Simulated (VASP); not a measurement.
# Al31Si (Pm-3m) in VASP: further runs

Runs on Al31Si. Level: PBE. Tasks: relaxation of cell and atoms.

Program: VASP 6.6.1. These are calculated values, not measurements. Logs are shortened: lines on timing, memory, paths and dates and some standing lists are left out, and cuts for length are marked.

## (1) Starting point

Symmetry: Pm-3m, No. 221, cubic system. Conventional cell: a = 8.085 Å, b = 8.085 Å, c = 8.085 Å, α = 90.00°, β = 90.00°, γ = 90.00°. Around Si (site symmetry m-3m) lie 12 Al at 2.86 Å. Al (site symmetry mm2) is surrounded by 1 Si at 2.86 Å and 11 Al at 2.86 Å. Al (site symmetry 4/mmm) is surrounded by 12 Al at 2.86 Å. Al (site symmetry mm2) has 12 Al at 2.86 Å as nearest neighbours. Al (site symmetry 4/mmm) has 12 Al at 2.86 Å as nearest neighbours. Around Al (site symmetry m-3m) lie 12 Al at 2.86 Å.

The cell was built by a generator and needn't be a form met in nature.

## (2) Relaxation of cell and atoms, PBE

Input file INCAR:

```
ALGO = Normal
EDIFF = 1E-6
EDIFFG = -0.01
ENCUT = 600
GGA = PE
IBRION = 2
ISIF = 3
ISMEAR = 1
LASPH = T
LCHARG = F
LREAL = Auto
LUSENCCL = F
LWAVE = F
NELM = 80
NSW = 90
PREC = Accurate
SIGMA = 0.1
```

Input file KPOINTS:

```
k-points
0
Gamma
  6 6 6
```

Input file POSCAR:

```
Al31Si
1.0
    8.0849731900      0.0000000000      0.0000000000
    0.0000000000     -8.0849731900      0.0000000000
    0.0000000000      0.0000000000     -8.0849731900
Si Al
1 31
Direct
    0.5000000000      0.7500000000      0.7500000000
    0.7500000000      0.5000000000      0.7500000000
    0.7500000000      0.7500000000      0.5000000000
    0.0000000000      0.7500000000      0.7500000000
    0.2500000000      0.5000000000      0.7500000000
    0.5000000000      0.2500000000      0.7500000000
    0.7500000000      0.0000000000      0.7500000000
    0.2500000000      0.7500000000      0.5000000000
    0.5000000000      0.5000000000      0.5000000000
    0.7500000000      0.2500000000      0.5000000000
    0.5000000000      0.7500000000      0.2500000000
    0.7500000000      0.5000000000      0.2500000000
    0.7500000000      0.7500000000      0.0000000000
    0.0000000000      0.2500000000      0.7500000000
    0.2500000000      0.0000000000      0.7500000000
    0.0000000000      0.5000000000      0.5000000000
    0.2500000000      0.2500000000      0.5000000000
    0.5000000000      0.0000000000      0.5000000000
    0.0000000000      0.7500000000      0.2500000000
    0.2500000000      0.5000000000      0.2500000000
    0.5000000000      0.2500000000      0.2500000000
    0.7500000000      0.0000000000      0.2500000000
    0.2500000000      0.7500000000      0.0000000000
    0.5000000000      0.5000000000      0.0000000000
    0.7500000000      0.2500000000      0.0000000000
    0.0000000000      0.0000000000      0.5000000000
    0.0000000000      0.2500000000      0.2500000000
    0.2500000000      0.0000000000      0.2500000000
    0.0000000000      0.5000000000      0.0000000000
    0.2500000000      0.2500000000      0.0000000000
    0.5000000000      0.0000000000      0.0000000000
    0.0000000000      0.0000000000      0.0000000000
```

Potentials or basis: VASP PAW PBE potentials, release 64 (Si, Al).

Run with:

```bash
> cat potpaw_PBE.64/Si/POTCAR potpaw_PBE.64/Al/POTCAR > POTCAR
> mpirun -np 1 vasp_std > vasp.out
```

OUTCAR:

```text
EDIFF = 1E-6
   EDIFFG = -0.01
   ENCUT = 600
   GGA = PE
   IBRION = 2
   ISIF = 3
   ISMEAR = 1
   LASPH = T
   LREAL = Auto
   NELM = 80
   NSW = 90
   PREC = Accurate

 ion  position               nearest neighbor table
   1  0.500  0.750  0.750-   2 2.86   3 2.86   5 2.86   7 2.86   8 2.86   9 2.86  13 2.86  15 2.86
                            18 2.86  23 2.86  24 2.86  31 2.86
   2  0.750  0.500  0.750-   1 2.86   3 2.86   4 2.86   6 2.86   9 2.86  10 2.86  13 2.86  14 2.86
                            16 2.86  24 2.86  25 2.86  29 2.86
   3  0.750  0.750  0.500-   1 2.86   2 2.86   4 2.86   7 2.86   9 2.86  11 2.86  12 2.86  16 2.86
                            18 2.86  19 2.86  22 2.86  26 2.86
   4  0.000  0.750  0.750-   2 2.86   3 2.86   5 2.86   7 2.86   8 2.86  13 2.86  15 2.86  16 2.86
                            23 2.86  26 2.86  29 2.86  32 2.86
   5  0.250  0.500  0.750-   1 2.86   4 2.86   6 2.86   8 2.86   9 2.86  14 2.86  16 2.86  17 2.86
                            23 2.86  24 2.86  29 2.86  30 2.86
   6  0.500  0.250  0.750-   2 2.86   5 2.86   7 2.86   9 2.86  10 2.86  15 2.86  17 2.86  18 2.86
                            24 2.86  25 2.86  30 2.86  31 2.86
   7  0.750  0.000  0.750-   1 2.86   3 2.86   4 2.86   6 2.86  10 2.86  13 2.86  14 2.86  18 2.86
                            25 2.86  26 2.86  31 2.86  32 2.86
   8  0.250  0.750  0.500-   1 2.86   4 2.86   5 2.86   9 2.86  11 2.86  15 2.86  16 2.86  18 2.86
                            19 2.86  20 2.86  26 2.86  28 2.86
   9  0.500  0.500  0.500-   1 2.86   2 2.86   3 2.86   5 2.86   6 2.86   8 2.86  10 2.86  11 2.86
[... 33 lines left out ...]
  26  0.000  0.000  0.500-   3 2.86   4 2.86   7 2.86   8 2.86  10 2.86  14 2.86  15 2.86  17 2.86
                            19 2.86  22 2.86  27 2.86  28 2.86
  27  0.000  0.250  0.250-  10 2.86  12 2.86  16 2.86  17 2.86  20 2.86  22 2.86  25 2.86  26 2.86
                            28 2.86  29 2.86  30 2.86  32 2.86
  28  0.250  0.000  0.250-   8 2.86  11 2.86  17 2.86  18 2.86  19 2.86  21 2.86  23 2.86  26 2.86
                            27 2.86  30 2.86  31 2.86  32 2.86
  29  0.000  0.500  0.000-   2 2.86   4 2.86   5 2.86  12 2.86  13 2.86  14 2.86  19 2.86  20 2.86
                            23 2.86  25 2.86  27 2.86  30 2.86
  30  0.250  0.250  0.000-   5 2.86   6 2.86  14 2.86  15 2.86  20 2.86  21 2.86  24 2.86  27 2.86
                            28 2.86  29 2.86  31 2.86  32 2.86
  31  0.500  0.000  0.000-   1 2.86   6 2.86   7 2.86  11 2.86  13 2.86  15 2.86  21 2.86  22 2.86
                            23 2.86  25 2.86  28 2.86  30 2.86
  32  0.000  0.000  0.000-   4 2.86   7 2.86  13 2.86  14 2.86  15 2.86  19 2.86  22 2.86  23 2.86
                            25 2.86  27 2.86  28 2.86  30 2.86

  LATTYP: Found a simple cubic cell.
 ALAT       =     8.0849731900

  Lattice vectors:

 A1 = (   8.0849731900,   0.0000000000,   0.0000000000)
 A2 = (   0.0000000000,  -8.0849731900,   0.0000000000)
 A3 = (   0.0000000000,   0.0000000000,  -8.0849731900)

Analysis of symmetry for initial positions (statically):
=====================================================================
 Subroutine PRICEL returns:
 Original cell was already a primitive cell.

 Routine SETGRP: Setting up the symmetry group for a
 simple cubic supercell.

 Subroutine GETGRP returns: Found 48 space group operations
 (whereof  4 operations were pure point group operations)
 out of a pool of 48 trial point group operations.

The static configuration has the point symmetry C_2v.
 The point group associated with its full space group is O_h .

Analysis of symmetry for dynamics (positions and initial velocities):
=====================================================================
 Subroutine PRICEL returns:
 Original cell was already a primitive cell.

 Routine SETGRP: Setting up the symmetry group for a
 simple cubic supercell.

 Subroutine GETGRP returns: Found 48 space group operations
 (whereof  4 operations were pure point group operations)
 out of a pool of 48 trial point group operations.

The dynamic configuration has the point symmetry C_2v.
 The point group associated with its full space group is O_h .

 Subroutine INISYM returns: Found 48 space group operations
 (whereof  4 operations are pure point group operations),
 and found     1 'primitive' translations

----------------------------------------------------------------------------------------

                                     Primitive cell

  volume of cell :     528.4888

  direct lattice vectors                    reciprocal lattice vectors
     8.084973190  0.000000000  0.000000000     0.123686248  0.000000000  0.000000000
     0.000000000 -8.084973190  0.000000000     0.000000000 -0.123686248  0.000000000
     0.000000000  0.000000000 -8.084973190     0.000000000  0.000000000 -0.123686248

  length of vectors
[... 70 lines left out ...]
 SYSTEM =  unknown system
   PREC   = accura    normal or accurate (medium, high low for compatibility)
   ISTART =      0    job   : 0-new  1-cont  2-samecut
   ICHARG =      2    charge: 1-file 2-atom 10-const
   ISPIN  =      1    spin polarized calculation?
   LNONCOLLINEAR =      F non collinear calculations
   LSORBIT =      F    spin-orbit coupling
   LASPH  =      T    aspherical Exc in radial PAW
   ENCUT  =  600.0 eV  44.10 Ry    6.64 a.u.  16.15 16.15 16.15*2*pi/ulx,y,z
   NELM   =     80;   NELMIN=  2; NELMDL= -5     # of ELM steps
   EDIFF  = 0.1E-05   stopping-criterion for ELM
   LREAL  =      T    real-space projection
   EDIFFG = -.1E-01   stopping-criterion for IOM
   NSW    =     90    number of steps for IOM
   IBRION =      2    ionic relax: 0-MD 1-quasi-New 2-CG
   NFREE  =      1    steps in history (QN), initial steepest desc. (CG)
   ISIF   =      3    stress and relaxation
   ISYM   =      2    0-nonsym 1-usesym 2-fastsym
   POTIM  = 0.5000    time-step for ionic-motion
   TEBEG  =    0.0;   TEEND  =   0.0 temperature during run
   PSTRESS=    0.0 pullay stress
   NELECT =      97.0000    total number of electrons
   NUPDOWN=      -1.0000    fix difference up-down
   EMIN   =  10.00;   EMAX   =-10.00  energy-range for DOS
   EFERMI =   0.00;   METHOD = LEGACY
   ISMEAR =     1;   SIGMA  =   0.10  broadening in eV -4-tet -1-fermi 0-gaus
   EFERMI_NEDOS =   21; number of points for ismear=-14 and -15
   IALGO  =     38    algorithm
   IMIX   =      4    mixing-type and parameters
     AMIX     =   0.40;   BMIX     =  1.00
     AMIX_MAG =   1.60;   BMIX_MAG =  1.00
  volume/ion in A,a.u.               =      16.52       111.45
  Fermi-wavevector in a.u.,A,eV,Ry     =   0.930365  1.758135 11.776925  0.865580
  Thomas-Fermi vector in A             =   2.056746
   LORBIT       =      0    0 simple, 1 ext, 2 COOP (PROOUT), +10 PAW based schemes
   GGA     = PE    functional components
   LHFCALC =     F    Hartree Fock is set to
   AEXX    =    0.0000 exact exchange contribution
   IVDW    =     0    specifies the selected vdW correction
   LEPSILON=     F    determine dielectric tensor
   LRPA    =     F    only Hartree local field effects (RPA)
 conjugate gradient relaxation of ions
 non-spin polarized calculation
 Methfessel and Paxton  Order N= 1 SIGMA  =   0.10
  energy-cutoff  :      600.00
  volume of cell :      528.49
 maximum number of plane-waves:     17670
 NGX is ok and might be reduce to    70
   NGX = 33   NGY = 33   NGZ = 33

--------------------------------------- Ionic step        1  -------------------------------------------

 number of electron      96.9999999 magnetization

 Free energy of the ion-electron system (eV)
  ---------------------------------------------------
  ext. energy  EPLUGINS =         0.00000000
  ---------------------------------------------------
  free energy    TOTEN  =      -121.05031613 eV

  energy without entropy =     -121.03406049  energy(sigma->0) =     -121.04489758

------------------------ aborting loop because EDIFF is reached ----------------------------------------

  FORCE on cell =-STRESS in cart. coord.  units (eV):
  Direction    XX          YY          ZZ          XY          YZ          ZX
  --------------------------------------------------------------------------------------
  -------------------------------------------------------------------------------------
  Total       -1.9343005     -1.9343005     -1.9343005     -0.0000000      0.0000000     -0.0000000
  in kB       -5.8640649     -5.8640649     -5.8640649     -0.0000000      0.0000000     -0.0000000
  external PRESSURE =      -5.8640649 kB  Pullay stress =       0.0000000 kB
[... 317 lines left out ...]
--------------------------------------- Ionic step        6  -------------------------------------------

 number of electron      96.9999999 magnetization

 Free energy of the ion-electron system (eV)
  ---------------------------------------------------
  ext. energy  EPLUGINS =         0.00000000
  ---------------------------------------------------
  free energy    TOTEN  =      -121.06453058 eV

  energy without entropy =     -121.04731439  energy(sigma->0) =     -121.05879185

 E-fermi :   8.0624     XC(G=0): -10.2362

 val. band max:        8.0584832589   @ k =   0.3333   0.0000   0.0000
 cond. band min:       8.0747575322   @ k =   0.3333   0.1667   0.1667
 fundamental gap:      0.0162742733
 Fermi energy:         8.0623557683

 k-point     1 :       0.0000    0.0000    0.0000
  band No.  band energies     occupation
      1      -3.2360      2.00000
      2      -1.4778      2.00000
      3      -0.8615      2.00000
      4      -0.8615      2.00000
      5      -0.8615      2.00000
      6      -0.8167      2.00000
[... 1249 lines left out ...]
     59      11.1657      0.00000
     60      11.1657      0.00000
 [bands above 60 left out]

------------------------ aborting loop because EDIFF is reached ----------------------------------------

  FORCE on cell =-STRESS in cart. coord.  units (eV):
  Direction    XX          YY          ZZ          XY          YZ          ZX
  --------------------------------------------------------------------------------------
  -------------------------------------------------------------------------------------
  Total       -0.0210265     -0.0210265     -0.0210265     -0.0000000      0.0000000      0.0000000
  in kB       -0.0642468     -0.0642468     -0.0642468     -0.0000000      0.0000000      0.0000000
  external PRESSURE =      -0.0642468 kB  Pullay stress =       0.0000000 kB
[... 47 lines left out ...]
  FREE ENERGIE OF THE ION-ELECTRON SYSTEM (eV)
  ---------------------------------------------------
  free  energy   TOTEN  =      -121.0645305841 eV

  energy  without entropy=     -121.0473143860  energy(sigma->0) =     -121.05879185

 reached required accuracy - stopping structural energy minimisation
```

Wall time 21 min (1 × NVIDIA H100 80GB with 1 thread of AMD EPYC 7R13 (Zen 3), shared host); peak memory 1.9 GiB.

What came out:

* Free energy: -121.0645 eV
* Relaxed volume: 16.39 Å³/atom
* Relaxed cell: a = 8.064 Å, b = 8.064 Å, c = 8.064 Å, α = 90.00°, β = 90.00°, γ = 90.00°
* Space group after relaxing (to 0.05 Å): Pm-3m (No. 221)
* Energy gained by relaxing: 0.4 meV/atom
* Ionic steps: 6
* Pressure after relaxing: 0.0 GPa
* Band gap on the k mesh: none (metal or under the smearing width)

Step by step:
```
step  energy change (eV)  largest force (eV/Å)  pressure (GPa)  volume (Å³)
   1              0.0000                0.0768           -0.59       528.49
   2             -0.0104                0.0570            0.06       523.88
   3             -0.0104                0.0559            0.09       523.63
   4             -0.0123                0.0380            0.07       523.81
   5             -0.0141                0.0153            0.01       524.21
   6             -0.0142                0.0078           -0.01       524.36
```

Final structure:
```xyz
32
Lattice="8.0638 0.0000 0.0000 0.0000 -8.0638 0.0000 0.0000 0.0000 -8.0638" Properties=species:S:1:pos:R:3 pbc="T T T"
Si    4.0319   -6.0479   -6.0479
Al    6.0379   -4.0419   -6.0479
Al    6.0379   -6.0479   -4.0419
Al    0.0000   -6.0479   -6.0479
Al    2.0260   -4.0419   -6.0479
Al    4.0319   -2.0160   -6.0479
Al    6.0379   -8.0538   -6.0479
Al    2.0260   -6.0479   -4.0419
Al    4.0319   -4.0419   -4.0419
Al    6.0460   -2.0160   -4.0338
Al    4.0319   -6.0479   -2.0160
Al    6.0460   -4.0338   -2.0160
Al    6.0379   -6.0479   -8.0538
Al    0.0000   -2.0160   -6.0479
Al    2.0260   -8.0538   -6.0479
Al    0.0000   -4.0338   -4.0338
Al    2.0179   -2.0160   -4.0338
Al    4.0319   -8.0538   -4.0419
Al    0.0000   -6.0479   -2.0160
Al    2.0179   -4.0338   -2.0160
Al    4.0319   -2.0160   -2.0160
Al    6.0460   -8.0619   -2.0160
Al    2.0260   -6.0479   -8.0538
Al    4.0319   -4.0419   -8.0538
Al    6.0460   -2.0160   -8.0619
Al    0.0000   -8.0619   -4.0338
Al    0.0000   -2.0160   -2.0160
Al    2.0179   -8.0619   -2.0160
Al    0.0000   -4.0338   -8.0619
Al    2.0179   -2.0160   -8.0619
Al    4.0319   -8.0538   -8.0538
Al    0.0000   -8.0619   -8.0619
```

Levels at points of the mesh, in eV from the Fermi level:
| k point | band 46 | band 47 | band 48 | band 49 | band 50 | band 51 |
| --- | --- | --- | --- | --- | --- | --- |
| (0.00, 0.00, 0.00) | 0.11 | 0.11 | 0.11 | 0.15 | 0.15 | 0.23 |
| (0.50, 0.00, 0.00) | -0.57 | -0.35 | -0.31 | -0.30 | -0.29 | -0.29 |
| (0.50, 0.50, 0.00) | -0.35 | -0.35 | -0.34 | 0.69 | 0.69 | 0.72 |
| (0.50, 0.50, 0.50) | -0.72 | -0.72 | -0.72 | -0.72 | -0.72 | -0.71 |

## (3) Relaxation of cell and atoms, PBE

This run uses another cell than the first one, of 16.39 Å³/atom, 0.992 times its volume.

INCAR, as its differences from that of step 2:

```diff
@@ -1,4 +1,4 @@
 ALGO = Normal
-EDIFF = 1E-6
-EDIFFG = -0.01
+EDIFF = 1E-7
+EDIFFG = -0.005
 ENCUT = 600
```

KPOINTS is that of step 2.

Input file POSCAR:

```
Al31Si                                  
1.0
    8.0638392912      0.0000000000      0.0000000000
    0.0000000000     -8.0638392912      0.0000000000
    0.0000000000     -0.0000000000     -8.0638392912
  Si              Al            
     1    31
Direct
     0.5000000000000000    0.7500000000000000    0.7500000000000000
     0.7487570495383707    0.5012429504616293    0.7500000000000000
     0.7487570495383707    0.7500000000000000    0.5012429504616293
     0.0000000000000000    0.7500000000000000    0.7500000000000000
     0.2512429504616291    0.5012429504616293    0.7500000000000000
     0.5000000000000000    0.2500000000000000    0.7500000000000000
     0.7487570495383707    0.9987570495383707    0.7500000000000000
     0.2512429504616291    0.7500000000000000    0.5012429504616293
     0.5000000000000000    0.5012429504616293    0.5012429504616293
     0.7497645587015352    0.2500000000000000    0.5002354412984648
     0.5000000000000000    0.7500000000000000    0.2500000000000000
     0.7497645587015352    0.5002354412984648    0.2500000000000000
     0.7487570495383707    0.7500000000000000    0.9987570495383707
     0.0000000000000000    0.2500000000000000    0.7500000000000000
     0.2512429504616291    0.9987570495383707    0.7500000000000000
     0.0000000000000000    0.5002354412984648    0.5002354412984648
     0.2502354412984648    0.2500000000000000    0.5002354412984648
     0.5000000000000000    0.9987570495383707    0.5012429504616293
     0.0000000000000000    0.7500000000000000    0.2500000000000000
     0.2502354412984648    0.5002354412984648    0.2500000000000000
     0.5000000000000000    0.2500000000000000    0.2500000000000000
     0.7497645587015352    0.9997645587015352    0.2500000000000000
     0.2512429504616291    0.7500000000000000    0.9987570495383707
     0.5000000000000000    0.5012429504616293    0.9987570495383707
     0.7497645587015352    0.2500000000000000    0.9997645587015352
     0.0000000000000000    0.9997645587015352    0.5002354412984648
     0.0000000000000000    0.2500000000000000    0.2500000000000000
     0.2502354412984648    0.9997645587015352    0.2500000000000000
     0.0000000000000000    0.5002354412984648    0.9997645587015352
     0.2502354412984648    0.2500000000000000    0.9997645587015352
     0.5000000000000000    0.9987570495383707    0.9987570495383707
     0.0000000000000000    0.9997645587015352    0.9997645587015352
```

Potentials or basis: VASP PAW PBE potentials, release 64 (Si, Al).

Run with:

```bash
> cat potpaw_PBE.64/Si/POTCAR potpaw_PBE.64/Al/POTCAR > POTCAR
> mpirun -np 1 vasp_std > vasp.out
```

It took 12 min on 1 × NVIDIA H100 80GB with 1 thread of AMD EPYC 7R13 (Zen 3), shared host; peak memory 1.8 GiB.

The run converged. Its results:

| Item | Value |
| --- | --- |
| Free energy | -121.0640 eV |
| Energy gained by relaxing | 0.0 meV/atom |
| Ionic steps | 3 |
| Pressure after relaxing | 0.0 GPa |
| Band gap on the k mesh | none (metal or under the smearing width) |

Final structure:
```xyz
32
Lattice="8.0641 0.0000 0.0000 0.0000 -8.0641 0.0000 0.0000 0.0000 -8.0641" Properties=species:S:1:pos:R:3 pbc="T T T"
Si    4.0320   -6.0481   -6.0481
Al    6.0383   -4.0418   -6.0481
Al    6.0383   -6.0481   -4.0418
Al    0.0000   -6.0481   -6.0481
Al    2.0258   -4.0418   -6.0481
Al    4.0320   -2.0160   -6.0481
Al    6.0383   -8.0543   -6.0481
Al    2.0258   -6.0481   -4.0418
Al    4.0320   -4.0418   -4.0418
Al    6.0454   -2.0160   -4.0347
Al    4.0320   -6.0481   -2.0160
Al    6.0454   -4.0347   -2.0160
Al    6.0383   -6.0481   -8.0543
Al    0.0000   -2.0160   -6.0481
Al    2.0258   -8.0543   -6.0481
Al    0.0000   -4.0347   -4.0347
Al    2.0187   -2.0160   -4.0347
Al    4.0320   -8.0543   -4.0418
Al    0.0000   -6.0481   -2.0160
Al    2.0187   -4.0347   -2.0160
Al    4.0320   -2.0160   -2.0160
Al    6.0454   -8.0614   -2.0160
Al    2.0258   -6.0481   -8.0543
Al    4.0320   -4.0418   -8.0543
Al    6.0454   -2.0160   -8.0614
Al    0.0000   -8.0614   -4.0347
Al    0.0000   -2.0160   -2.0160
Al    2.0187   -8.0614   -2.0160
Al    0.0000   -4.0347   -8.0614
Al    2.0187   -2.0160   -8.0614
Al    4.0320   -8.0543   -8.0543
Al    0.0000   -8.0614   -8.0614
```

Levels at points of the mesh, in eV from the Fermi level:
| k point | band 45 | band 46 | band 47 | band 48 | band 49 | band 50 | band 51 | band 52 |
| --- | --- | --- | --- | --- | --- | --- | --- | --- |
| (0.00, 0.00, 0.00) | -0.81 | 0.11 | 0.11 | 0.11 | 0.16 | 0.16 | 0.22 | 0.27 |
| (0.50, 0.00, 0.00) | -0.57 | -0.57 | -0.35 | -0.31 | -0.30 | -0.29 | -0.29 | -0.28 |
| (0.50, 0.50, 0.00) | -0.76 | -0.35 | -0.35 | -0.34 | 0.69 | 0.69 | 0.72 | 0.80 |
| (0.50, 0.50, 0.50) | -0.73 | -0.72 | -0.72 | -0.72 | -0.72 | -0.72 | -0.71 | -0.71 |
